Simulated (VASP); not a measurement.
All values below come from r2SCAN meta-GGA, VASP's PBE PAW potentials (set 64) (plane waves; VASP 6.6.1).

A VASP calculation is set up with these files.

File POSCAR:
```
K
1
   -2.6664258782     2.6664258782     2.6664258782
    2.6664258782    -2.6664258782     2.6664258782
    2.6664258782     2.6664258782    -2.6664258782
K
1
Direct
  0.0000000000   0.0000000000   0.0000000000
```

File KPOINTS:
```
Automatic
0
G
 11 11 11
```

INCAR:
```
! general
SYSTEM   =  K
PREC     =  Normal
ENCUT    =  400
LREAL    =  .False.
LASPH    =  .True.

! electronic loop
EDIFF    =  1E-5
NELM     =  100
NELMIN   =  4
ALGO     =  Normal
LMIXTAU  =  .True.

! smearing
ISMEAR   =  1
SIGMA    =  0.1

! functional
METAGGA  =  R2SCAN

! ions
IBRION   =  2
NSW      =  20
ISIF     =  2
EDIFFG   =  -0.03

! output
LWAVE    =  .False.
LCHARG   =  .False.
```

POTCAR, in this order: K_sv (PBE.64 set). Program: vasp_std.

What VASP printed:

**OSZICAR**
```
       N       E                     dE             d eps       ncg     rms          rms(c)
DAV:   1     0.303899808148E+02    0.30390E+02   -0.34297E+03   904   0.731E+02
DAV:   2    -0.701957127662E+01   -0.37410E+02   -0.37297E+02   904   0.205E+02
DAV:   3    -0.834551846419E+01   -0.13259E+01   -0.13167E+01  1600   0.316E+01
DAV:   4    -0.836429424520E+01   -0.18776E-01   -0.18757E-01  1256   0.310E+00
DAV:   5    -0.836471424908E+01   -0.42000E-03   -0.42000E-03  1640   0.253E-01    0.203E+00
DAV:   6    -0.654617503953E+01    0.18185E+01   -0.15105E+00   920   0.118E+01    0.996E-01
DAV:   7    -0.600151340745E+01    0.54466E+00   -0.27151E-01  1144   0.477E+00    0.627E-01
DAV:   8    -0.633218508342E+01   -0.33067E+00   -0.20813E-01   928   0.371E+00    0.355E-01
DAV:   9    -0.589792682588E+01    0.43426E+00   -0.16854E-01   896   0.345E+00    0.547E-02
DAV:  10    -0.602719702940E+01   -0.12927E+00   -0.51709E-02  1024   0.220E+00    0.736E-02
DAV:  11    -0.602714363473E+01    0.53395E-04   -0.16466E-03  1696   0.255E-01    0.885E-02
DAV:  12    -0.601880662247E+01    0.83370E-02   -0.85087E-03   904   0.135E+00    0.103E-01
DAV:  13    -0.594821992620E+01    0.70587E-01   -0.15761E-02   992   0.129E+00    0.183E-01
DAV:  14    -0.601157609430E+01   -0.63356E-01   -0.37904E-02   920   0.160E+00    0.173E-01
DAV:  15    -0.601219275109E+01   -0.61666E-03   -0.41444E-03   944   0.558E-01    0.159E-01
DAV:  16    -0.601218022775E+01    0.12523E-04   -0.18623E-04  1528   0.532E-02    0.155E-01
DAV:  17    -0.601247567226E+01   -0.29544E-03   -0.54403E-05  1128   0.819E-02    0.151E-01
DAV:  18    -0.601225869402E+01    0.21698E-03   -0.68132E-04   912   0.251E-01    0.149E-01
DAV:  19    -0.601329522466E+01   -0.10365E-02   -0.25023E-03   928   0.677E-01    0.142E-01
DAV:  20    -0.601332440254E+01   -0.29178E-04   -0.63294E-05  1496   0.833E-02    0.138E-01
DAV:  21    -0.601391015037E+01   -0.58575E-03   -0.34857E-04   928   0.187E-01    0.124E-01
DAV:  22    -0.601344347444E+01    0.46668E-03   -0.13659E-04   928   0.117E-01    0.890E-02
DAV:  23    -0.601347801153E+01   -0.34537E-04   -0.86991E-05   928   0.110E-01    0.772E-02
DAV:  24    -0.601318638519E+01    0.29163E-03   -0.24613E-04   944   0.121E-01    0.746E-02
DAV:  25    -0.601319915310E+01   -0.12768E-04   -0.11376E-05  1112   0.267E-02    0.721E-02
DAV:  26    -0.601319775399E+01    0.13991E-05   -0.75985E-06  1032   0.365E-02
   1 F= -.60131978E+01 E0= -.60133604E+01  d E =-.601320E+01
```

### OUTCAR
```
------------------------ aborting loop because EDIFF is reached ----------------------------------------
  FORCE on cell =-STRESS in cart. coord.  units (eV):
  Direction    XX          YY          ZZ          XY          YZ          ZX
  --------------------------------------------------------------------------------------
  Total        0.0683925      0.0683925      0.0683925      0.0000000      0.0000000     -0.0000000
  in kB        1.4450081      1.4450081      1.4450081      0.0000000      0.0000000     -0.0000000
  external PRESSURE =       1.4450081 kB  Pullay stress =       0.0000000 kB
  volume of cell :       75.83
      direct lattice vectors                 reciprocal lattice vectors
    -2.666425878  2.666425878  2.666425878     0.000000000  0.187516932  0.187516932
     2.666425878 -2.666425878  2.666425878     0.187516932  0.000000000  0.187516932
     2.666425878  2.666425878 -2.666425878     0.187516932  0.187516932  0.000000000
 POSITION                                       TOTAL-FORCE (eV/Angst)
 -----------------------------------------------------------------------------------
      0.00000      0.00000      0.00000        -0.000000      0.000000     -0.000000
 -----------------------------------------------------------------------------------
    total drift:                                0.000000     -0.000000     -0.000000
  FREE ENERGIE OF THE ION-ELECTRON SYSTEM (eV)
  ---------------------------------------------------
  free  energy   TOTEN  =        -6.0131977540 eV

  energy  without entropy=       -6.0136857509  energy(sigma->0) =       -6.01336042

 reached required accuracy - stopping structural energy minimisation
```
(Selected blocks of OUTCAR.)

File OUTCAR:
```
 val. band max:       -0.1510147272   @ k =  -0.3636   0.4545   0.0909

 cond. band min:      -0.0581740924   @ k =   0.1818   0.1818   0.1818


 Fermi energy:        -0.1092989238

 k-point     1 :       0.0000    0.0000    0.0000
  band No.  band energies     occupation
      1     -33.8110      2.00000
      2     -16.4824      2.00000
      3     -16.4824      2.00000
      4     -16.4822      2.00000
      5      -2.3947      2.00000
      6       4.5913      0.00000
      7       4.5924      0.00000
      8       4.5924      0.00000

 k-point     2 :       0.0909    0.0000    0.0000
  band No.  band energies     occupation
      1     -33.8107      2.00000
      2     -16.4873      2.00000
      3     -16.4840      2.00000
      4     -16.4824      2.00000
      5      -2.2877      2.00000
      6       4.4050      0.00000
      7       4.4418      0.00000
      8       4.6748      0.00000

 k-point     3 :       0.1818    0.0000    0.0000
  band No.  band energies     occupation
      1     -33.8099      2.00000
      2     -16.5007      2.00000
      3     -16.4884      2.00000
      4     -16.4824      2.00000
      5      -1.9722      2.00000
      6       3.7213      0.00000
      7       4.1082      0.00000
      8       4.9217      0.00000

 k-point     4 :       0.2727    0.0000    0.0000
  band No.  band energies     occupation
      1     -33.8089      2.00000
      2     -16.5181      2.00000
      3     -16.4942      2.00000
      4     -16.4824      2.00000
      5      -1.4634      2.00000
      6       2.8127      0.00000
      7       3.7639      0.00000
      8       5.3249      0.00000

 k-point     5 :       0.3636    0.0000    0.0000
  band No.  band energies     occupation
      1     -33.8079      2.00000
      2     -16.5340      2.00000
      3     -16.4995      2.00000
      4     -16.4824      2.00000
      5      -0.7867      2.00000
      6       1.8648     -0.00000
      7       3.5027      0.00000
...
```

The crystal is elemental K in the bcc structure. Its cell comes from an earlier relaxation and is held fixed here; a pressure of 1.4 kB remains, which is not negligible for so soft a metal. K is a metal: the gap between the printed band edges comes only from the finite k-mesh.
